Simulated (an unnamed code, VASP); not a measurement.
## Mo39W (Sigma9 (221)[1-10] symmetric tilt boundary in Mo) in two plane-wave programs

Aim: how closely do two programs agree when they are given the same cell, functional and k mesh? Of the first pair: The structure shown is the start of the unnamed-code relaxation below; VASP solves that cell, so the two are compared at the walk's first step.

Program: the unnamed code. Level of theory: plane waves, with VASP 6.6.1 beside it; PBE. Results are calculated unless marked as measured.

**1. The starting structure**

The cell holds 40 atoms: 39 Mo and 1 W. Cell: a = 7.066 Å, b = 7.066 Å, c = 21.967 Å, α = 90.0°, β = 90.0°, γ = 36.9°. It derives from Mo. Two grains of Mo, one the mirror image of the other in the boundary plane, two boundaries a cell; of 4 trial joints (lateral shifts, openings, close atoms taken out) the lowest after a short relaxation with the MACE-MP-0b2 potential was kept (shift [0.5, 0.0] of the surface cell, opening 0.96 A, one of each pair under 1.92 A removed), then its atoms and the cell's length along the normal were relaxed with that potential. Lattice constants are starting values near those of PBE. The structure's axis is c. Nearest the centre at fractional (0.616, 0.108, 0.812): W40 at 0.00 Å, Mo26 at 2.71 Å, Mo29 at 2.73 Å, Mo27 at 2.74 Å, Mo24 at 2.77 Å, Mo31 at 2.77 Å, Mo22 at 2.84 Å, Mo23 at 3.09 Å.

**2. The unnamed code: relaxation, PBE**

The unnamed code runs on its default PAW (the set named soft_2) files.

The two programs are compared at the cell with which this relaxation starts, whose forces are those of its first step.

The input, input.yaml:

```yaml
crystal:
  lattice:
    - [7.06597, 0.0, 0.0]
    - [5.65278, 4.23958, 0.0]
    - [0.0, 0.0, 21.96667]
  atoms:
    - { symbol: Mo, position: [0.7603, 0.77955, 0.00397] }
    - { symbol: Mo, position: [0.16564, 0.17525, 0.01979] }
    - { symbol: Mo, position: [0.56794, 0.54344, 0.05128] }
    - { symbol: Mo, position: [0.94739, 0.94191, 0.0698] }
    - { symbol: Mo, position: [0.33015, 0.33702, 0.09237] }
    - { symbol: Mo, position: [0.72024, 0.72716, 0.12108] }
    - { symbol: Mo, position: [0.1159, 0.10792, 0.14384] }
    - { symbol: Mo, position: [0.5015, 0.4978, 0.16783] }
    - { symbol: Mo, position: [0.89028, 0.88852, 0.19108] }
    - { symbol: Mo, position: [0.27636, 0.27934, 0.2158] }
    - { symbol: Mo, position: [0.66809, 0.66511, 0.24049] }
    - { symbol: Mo, position: [0.05416, 0.05592, 0.26521] }
    - { symbol: Mo, position: [0.44294, 0.44664, 0.28846] }
    - { symbol: Mo, position: [0.82854, 0.83652, 0.31245] }
    - { symbol: Mo, position: [0.22421, 0.21728, 0.33521] }
    - { symbol: Mo, position: [0.61429, 0.60743, 0.36392] }
    - { symbol: Mo, position: [0.99706, 0.00253, 0.38648] }
    - { symbol: Mo, position: [0.37651, 0.401, 0.40501] }
    - { symbol: Mo, position: [0.77881, 0.7692, 0.43649] }
    - { symbol: Mo, position: [0.18413, 0.1649, 0.45231] }
    - { symbol: Mo, position: [0.2603, 0.77955, 0.95231] }
    - { symbol: Mo, position: [0.66564, 0.17525, 0.93649] }
    - { symbol: Mo, position: [0.06794, 0.54344, 0.90501] }
    - { symbol: Mo, position: [0.44739, 0.94191, 0.88648] }
    - { symbol: Mo, position: [0.83015, 0.33702, 0.86392] }
    - { symbol: Mo, position: [0.22024, 0.72716, 0.83521] }
    - { symbol: W, position: [0.6159, 0.10792, 0.81245] }
    - { symbol: Mo, position: [0.0015, 0.4978, 0.78846] }
    - { symbol: Mo, position: [0.39028, 0.88852, 0.76521] }
    - { symbol: Mo, position: [0.77636, 0.27934, 0.74049] }
    - { symbol: Mo, position: [0.16809, 0.66511, 0.7158] }
    - { symbol: Mo, position: [0.55416, 0.05592, 0.69108] }
    - { symbol: Mo, position: [0.94294, 0.44664, 0.66783] }
    - { symbol: Mo, position: [0.32854, 0.83652, 0.64384] }
    - { symbol: Mo, position: [0.72421, 0.21728, 0.62108] }
    - { symbol: Mo, position: [0.11429, 0.60743, 0.59237] }
    - { symbol: Mo, position: [0.49706, 0.00253, 0.5698] }
    - { symbol: Mo, position: [0.87651, 0.401, 0.55128] }
    - { symbol: Mo, position: [0.27881, 0.7692, 0.51979] }
    - { symbol: Mo, position: [0.68413, 0.1649, 0.50397] }
kpoints:
  mp_grid: { grid: [4, 4, 1] }
hamiltonian:
  xc: pbe
scf:
  occupations: { method: fermi_dirac, width: 0.1 }
output:
  forces: true
  eigenvalues: true
relax:
  f_tol: 0.05
  max_steps: 90
```

Run with:

```bash
$ dft run input.yaml --threads 6 --pin off --max-ram 102400MiB --backend cuda --events-out ev --progress --plain --runs-dir out
```

Numbers of over 12 decimals in the logs are rounded to 6 here.

Output:

```text
Engine: dft, x86_64-unknown-linux-gnu
Pseudopotentials: kind: paw
Pseudopotential: Mo, paw, valence charge 14, recommended cutoff 420 eV (normal), Mo.paw
Pseudopotential: W, paw, valence charge 14, recommended cutoff 420 eV (normal), W.paw
Functional definition: PBE
  parameter kappa = 0.804
  parameter beta = 0.066725
  exchange = pbe_x(kappa = kappa, mu = beta*pi^2/3)
  correlation = pbe_c(beta = beta)
concurrent solve slots: 5 of 6 are kept, ahead of what memory takes: no pass of the eigensolver takes more rounds on 5
device memory: the entry about to start is reckoned to put 16.0 GiB on a device that reports 78.6 GiB free
GPU FFT provider: cuFFT
GPU libraries: cuBLAS 13.8.2, cuFFT 12.4.0, cuSOLVER 12.3.4
Crystal: 40 atoms, lattice volume = 658.050 Å³
Basis set: ecut = 420 eV, 12857 PW (Γ), exchange–correlation on 96×96×300 points (8 copies of the dense FFT grid, shifted against one another)
Bands: 336, of which v1, the nominal top of the filled ones, is band 280 counted from 1 (279 counted from 0)
Symmetry: 1 space group operations
Space group: P1 (ITA 1), of the structure as read, at distance tolerance 8.7e-5 Å
k-points: 10 of 16 (time reversal used)
Non-local potential: Mo, projectors of the file, l = 0: 3, l = 1: 2, l = 2: 2, l = 3: 1
Non-local potential: W, projectors of the file, l = 0: 3, l = 1: 2, l = 2: 2, l = 3: 1
PAW form: soft (Blöchl's): semilocal exchange-correlation on the pseudo side does not see the compensation charge
PAW one-centre angular grid: Mo, 590 points (default); XC on 64 Gauss nodes
PAW one-centre angular grid: W, 590 points (default); XC on 64 Gauss nodes
Initial density: superposition of atomic densities (neutral atoms: chi_scale 0, normalization atom), corrected by the library's trained network
Initial wavefunctions: pseudopotential atomic-orbital guess
GPU buffer pool allocated for 345600 grid points (all kernels)
GPU transforms: local potential and band sums: pruned to the plane-wave sphere, on 48×48×150
Functional: x = pbe(κ = 0.804, μ = 0.219515), c = pbe(β = 0.066725)
SCF iter   1: F=—  HF=-203661.595578 eV  |F-HF|=—  |Δ(HF+E_count)|=         —  Δρ=8.01e-3  dr2=3.44e0  ethr=1.77e-3  ⟨swp⟩=4.1  Hψ=12469  notcnv=0
preconditioner: auto → Kerker (q_TF=auto, 2.656 Å⁻¹)  [metal: Δε(μ)=0.032 eV  Ē_g=4.007 eV  σ=0.100 eV  W_gap=0.08  n_scr=190 (ndim 8)  ℏωp=22.4 eV  f_vac=0.000  D(μ)=26.76/eV (n_scr^D=190)]
SCF iter   2: F=—  HF=-203661.502158 eV  |F-HF|=—  |Δ(HF+E_count)|=   9.34e-2  Δρ=4.00e-3  dr2=1.04e0  ethr=6.14e-4  ⟨swp⟩=1.0  Hψ=3870  notcnv=0
SCF iter   3: F=—  HF=-203661.467030 eV  |F-HF|=—  |Δ(HF+E_count)|=   3.51e-2  Δρ=5.32e-4  dr2=1.69e-2  ethr=1.85e-4  ⟨swp⟩=1.0  Hψ=3360  notcnv=0
SCF iter   4: F=—  HF=-203661.466326 eV  |F-HF|=—  |Δ(HF+E_count)|=   7.04e-4  Δρ=1.44e-4  dr2=1.21e-3  ethr=3.02e-6  ⟨swp⟩=1.4  Hψ=3378  notcnv=0
iter 5 did not close the SCF: its close was put off for the readings that it lacked (scf_convergence_deferred on its scf_iter line)
SCF iter   5: F=-203661.466212 eV  HF=-203661.466238 eV  |F-HF|=2.68e-5  |Δ(HF+E_count)|=   8.80e-5  Δρ=5.33e-5  dr2=3.69e-5  ethr=2.16e-7  ⟨swp⟩=2.0  Hψ=4329  notcnv=0
SCF iter   6: F=-203661.466233 eV  HF=-203661.466234 eV  |F-HF|=1.37e-6  |Δ(HF+E_count)|=   4.30e-6  Δρ=1.34e-5  dr2=2.27e-6  ethr=6.59e-9  ⟨swp⟩=5.6  Hψ=10499  notcnv=0
SCF 1 converged in 6 iterations: F = -203661.466233 eV  dr2 = 2.27e-6
  greatest PAW one-centre occupation: 1.000 electrons in one spin orbital (limit 2), on the W atom at site 26 (counted from 0), in its partial waves of l = 0
relax step   1: F+E_penalty+E_count = -203661.46623282 eV  Δ(F+E_penalty+E_count) = +0.000e0 eV  max|allowed force component| = 8.392e-2 eV/Å  Δτ_max = 0.0000 Å  (6 SCF iters, dr2 threshold 6.25e-5 eV, accepted)
concurrent solve slots: 5 of 6 are kept, ahead of what memory takes: no pass of the eigensolver takes more rounds on 5
device memory: the entry about to start is reckoned to put 15.4 GiB (of the 16.0 GiB reckoned in all, the device holds 0.7 GiB already) on a device that reports 77.9 GiB free
GPU FFT provider: cuFFT
GPU libraries: cuBLAS 13.8.2, cuFFT 12.4.0, cuSOLVER 12.3.4
Initial density: handed on by an earlier stage of this run
Initial wavefunctions: those handed on with the density
GPU buffer pool allocated for 345600 grid points (all kernels)
GPU transforms: local potential and band sums: pruned to the plane-wave sphere, on 48×48×150
iter 1 solved again at ethr=1.19e-5 eV; its pass at ethr=3.10e-3 eV (dr2=6.66e-2 eV) is discarded
SCF iter   1: F=—  HF=-203661.463683 eV  |F-HF|=—  |Δ(HF+E_count)|=         —  Δρ=2.16e-3  dr2=6.60e-2  ethr=1.19e-5  ⟨swp⟩=2.0  Hψ=8015  notcnv=0
preconditioner: auto → Kerker (q_TF=auto, 2.656 Å⁻¹)  [metal: Δε(μ)=0.039 eV  Ē_g=4.002 eV  σ=0.100 eV  W_gap=0.10  n_scr=190 (ndim 8)  ℏωp=22.4 eV  f_vac=0.000  D(μ)=27.29/eV (n_scr^D=202)]
[...]
k-point 9: bands = [... 276 lower, 19.8271, 19.8318, 20.0403, 20.0426, 20.0791, 20.0871, 20.2174, 20.2222, ... 52 higher]
--- Relaxed structure (3 steps of the walk, 2 accepted, 0 SCFs on fresh bases) ---
  F+E_penalty+E_count = -203661.46886728 eV   max|allowed force component| = 1.796e-2 eV/Å
  atoms:
    - { symbol: Mo, position: [0.760020, 0.780383, 0.00402912] }
    - { symbol: Mo, position: [0.165758, 0.175923, 0.019832] }
    - { symbol: Mo, position: [0.567926, 0.543505, 0.051261] }
    - { symbol: Mo, position: [0.947280, 0.942228, 0.069846] }
    - { symbol: Mo, position: [0.329918, 0.337556, 0.092650] }
    - { symbol: Mo, position: [0.719694, 0.728331, 0.121139] }
    - { symbol: Mo, position: [0.115353, 0.108336, 0.143897] }
    - { symbol: Mo, position: [0.501073, 0.498606, 0.167845] }
    - { symbol: Mo, position: [0.889825, 0.889151, 0.191126] }
    - { symbol: Mo, position: [0.275934, 0.279661, 0.215891] }
    - { symbol: Mo, position: [0.668503, 0.664763, 0.240458] }
    - { symbol: Mo, position: [0.054537, 0.055333, 0.265251] }
    - { symbol: Mo, position: [0.443265, 0.445888, 0.288532] }
    - { symbol: Mo, position: [0.828995, 0.836123, 0.312494] }
    - { symbol: Mo, position: [0.224626, 0.216151, 0.335215] }
    - { symbol: Mo, position: [0.614485, 0.606914, 0.363734] }
    - { symbol: Mo, position: [0.997158, 0.00216204, 0.386539] }
    - { symbol: Mo, position: [0.376500, 0.400876, 0.405103] }
    - { symbol: Mo, position: [0.778770, 0.768579, 0.436569] }
    - { symbol: Mo, position: [0.184601, 0.163932, 0.452264] }
    - { symbol: Mo, position: [0.259932, 0.780450, 0.952519] }
    - { symbol: Mo, position: [0.665470, 0.175712, 0.936395] }
    - { symbol: Mo, position: [0.067809, 0.543409, 0.905171] }
    - { symbol: Mo, position: [0.447600, 0.941798, 0.886573] }
[...]
- { symbol: W, position: [0.614775, 0.108827, 0.812660] }
[...]
- { symbol: Mo, position: [0.943258, 0.445951, 0.667573] }
    - { symbol: Mo, position: [0.328957, 0.836174, 0.643710] }
    - { symbol: Mo, position: [0.724693, 0.216236, 0.620970] }
    - { symbol: Mo, position: [0.114377, 0.607128, 0.592439] }
    - { symbol: Mo, position: [0.497080, 0.00223801, 0.569660] }
    - { symbol: Mo, position: [0.876455, 0.401084, 0.551079] }
    - { symbol: Mo, position: [0.278699, 0.768632, 0.519725] }
    - { symbol: Mo, position: [0.684505, 0.164112, 0.503903] }
```

It took 8.3 s on 1 × NVIDIA H100 80GB HBM3 with 6 threads of AMD EPYC 7R13 (Zen 3), shared host; peak memory 1.4 GiB.

Reading the cycles: dr2 is the Hartree energy of the density residual (eV), the measure of convergence; HF is the Harris–Foulkes estimate of the energy, which meets the free energy F at convergence.

**3. VASP: single point, PBE, start cell, pair 1**

The same cell, functional, mesh and smearing now go to VASP, with its own data sets.

Lines of VASP's logs that name or quote its potential files are left out.

The input, INCAR:

```
SYSTEM = Mo39W
PREC = Accurate
ENCUT = 520
EDIFF = 1E-06
NELM = 120
ISMEAR = -1
SIGMA = 0.1
LREAL = Auto
ALGO = Normal
GGA = PE
NBANDS = 320
LASPH = .TRUE.
LORBIT = 11
LWAVE = .FALSE.
LCHARG = .FALSE.
ISIF = 2
GGA_COMPAT = .FALSE.
KPAR = 4
```

The input, POSCAR:

```
Mo39W
1.0
    7.0659700000      0.0000000000      0.0000000000
    5.6527800000      4.2395800000      0.0000000000
    0.0000000000      0.0000000000     21.9666700000
Mo W
39 1
Direct
    0.7602959164      0.7795583525      0.0039696504
    0.1656435231      0.1752532090      0.0197890714
    0.5679328354      0.5434500587      0.0512822380
    0.9473849621      0.9419093401      0.0698012034
    0.3301501544      0.3370145156      0.0923717614
    0.7202354127      0.7271710877      0.1210788891
    0.1159075513      0.1079116328      0.1438406459
    0.5014876487      0.4978087452      0.1678315375
    0.8902708913      0.8885314111      0.1910803959
    0.2763571698      0.2793437086      0.2157996638
    0.6680841035      0.6651130537      0.2404916175
    0.0541562296      0.0559253511      0.2652108854
    0.4429394722      0.4466480170      0.2884597438
    0.8285384394      0.8365215422      0.3124506354
    0.2242058606      0.2172856745      0.3352078399
    0.6142958363      0.6074186594      0.3639195199
    0.9970652743      0.0025238349      0.3864809732
    0.3765084379      0.4010067035      0.4050090432
    0.7788119025      0.7692035532      0.4364885529
    0.1841312045      0.1648984097      0.4523079739
    0.2602937935      0.7795583525      0.9523109329
    0.6656314936      0.1752532090      0.9364915119
    0.0679307126      0.5434500587      0.9050120023
    0.4473969916      0.9419093401      0.8864793799
    0.8301522773      0.3370145156      0.8639179266
    0.2202332898      0.7271710877      0.8352107989
    0.0014996782      0.4978087452      0.7884581505
    0.3902687684      0.8885314111      0.7652092921
    0.7763592926      0.2793437086      0.7404900242
    0.1680819806      0.6651130537      0.7157980704
    0.5541583525      0.0559253511      0.6910788026
    0.9429274427      0.4466480170      0.6678299442
    0.3285363165      0.8365215422      0.6438390525
    0.7242079834      0.2172856745      0.6210818481
    0.1142937135      0.6074186594      0.5923701681
    0.4970631515      0.0025238349      0.5697996100
    0.8765105607      0.4010067035      0.5512806447
    0.2788097796      0.7692035532      0.5197920304
    0.6841333274      0.1648984097      0.5039680571
    0.6159096742      0.1079116328      0.8124490421
```

The input, KPOINTS:

```
Automatic mesh
0
Gamma
4 4 1
0 0 0
```

PAW data sets: Mo_sv and W (PBE family, release 64).

Run with:

```bash
$ mpirun -np 4 vasp_std
```

Output:

```text
[banner, memory and clock lines left out]
running    4 mpi-ranks, on    1 nodes
[...]
LDA part: xc-table for (Slater+PW92), standard interpolation
 POSCAR, INCAR and KPOINTS ok, starting setup
[...]
entering main loop
       N       E                     dE             d eps       ncg     rms          rms(c)
DAV:   1     0.751414724930E+04    0.75141E+04   -0.34330E+05  6488   0.182E+03
DAV:   2    -0.580958099837E+02   -0.75722E+04   -0.74094E+04  6664   0.584E+02
DAV:   3    -0.438584319611E+03   -0.38049E+03   -0.36374E+03  8784   0.116E+02
DAV:   4    -0.455921195137E+03   -0.17337E+02   -0.16743E+02  7880   0.177E+01
[...]
DAV:  21    -0.431352149468E+03    0.44683E-05   -0.20425E-05  7112   0.137E-02    0.141E-02
DAV:  22    -0.431352151137E+03   -0.16689E-05   -0.73777E-06  6688   0.749E-03    0.991E-03
DAV:  23    -0.431352151498E+03   -0.36144E-06   -0.51944E-06  6048   0.658E-03
   1 F= -.43135215E+03 E0= -.43088978E+03  d E =-.924752E+00
```

OUTCAR, selected parts (step 3):

```text
  Total      -10.6265745     -5.0825746    -17.5360785      0.7938087     -0.0213680     -0.0137981
  in kB      -25.8728949    -12.3747232    -42.6957075      1.9327140     -0.0520253     -0.0335948
  external PRESSURE =     -26.9811085 kB  Pullay stress =       0.0000000 kB

 POSITION                                       TOTAL-FORCE (eV/Angst)
 -----------------------------------------------------------------------------------
      9.77890      3.30500      0.08720         0.001801      0.014327     -0.003464
      2.16110      0.74300      0.43470         0.014451     -0.009310     -0.019419
      7.08500      2.30400      1.12650        -0.024013     -0.015293     -0.028046
     12.01860      3.99330      1.53330        -0.001995     -0.004369     -0.011714
      4.23790      1.42880      2.02910         0.005061     -0.004025      0.027310
      9.19970      3.08290      2.65970         0.033656      0.034645      0.008100
      1.42900      0.45750      3.15970        -0.031519     -0.001422      0.005673
      6.35750      2.11050      3.68670         0.012785      0.025083     -0.008462
     11.31330      3.76700      4.19740        -0.002710      0.015486     -0.008251
      3.53180      1.18430      4.74040        -0.009970      0.012779      0.004780
      8.48040      2.81980      5.28280         0.011662     -0.014605     -0.010587
      0.69880      0.23710      5.82580         0.004056     -0.014219      0.007400
      5.65460      1.89360      6.33650        -0.013825     -0.024896      0.008670
     10.58310      3.54650      6.86350         0.030193      0.002882     -0.001666
[...]
-----------------------------------------------------------------------------------
    total drift:                               -0.003398      0.001744      0.004944

  FREE ENERGIE OF THE ION-ELECTRON SYSTEM (eV)
  ---------------------------------------------------
  free  energy   TOTEN  =      -431.3521514982 eV

  energy  without entropy=     -430.4273998927  energy(sigma->0) =     -430.88977570

[... 2 further parts left out ...]
[key lines of the parts left out:]
E-fermi :  11.5515
```

The data set W keeps the semicore shell frozen, which is cheaper and a little less accurate.

**4. Side by side**

Known differences besides the potentials themselves: the data sets hold 560 valence electrons in the unnamed code (on its default PAW (the set named soft_2) files) and 552 in VASP; the cutoff is 420 eV in the unnamed code and 520 eV in VASP (PREC = Accurate, projectors in real space). Total energies have different zeros and are not compared.

The largest component of a force difference here is 32 meV/Å.

**5. The unnamed code: relaxation, PBE**

This run makes the geometry at which the two programs are then compared.

The structure compared here is the end of the unnamed-code relaxation.

This is the run of step 2 again, met here at its other cell.

(Part 1 of 2 ends here.)

[Lines on the potential files, build, host, timing and source positions are cut from VASP's logs without a mark.]

[Logs are printed without paths, hosts, clocks, repeated set-up lines and the standing remarks that a program may print on its own settings, such as how far it seeks lower states.]

[Hosts, paths, dates, database ids (printed as entryN), source tags and the programs' standing remarks are cut or masked in the printed files.]

[VASP runs that did not converge can be left out without a line of their own.]
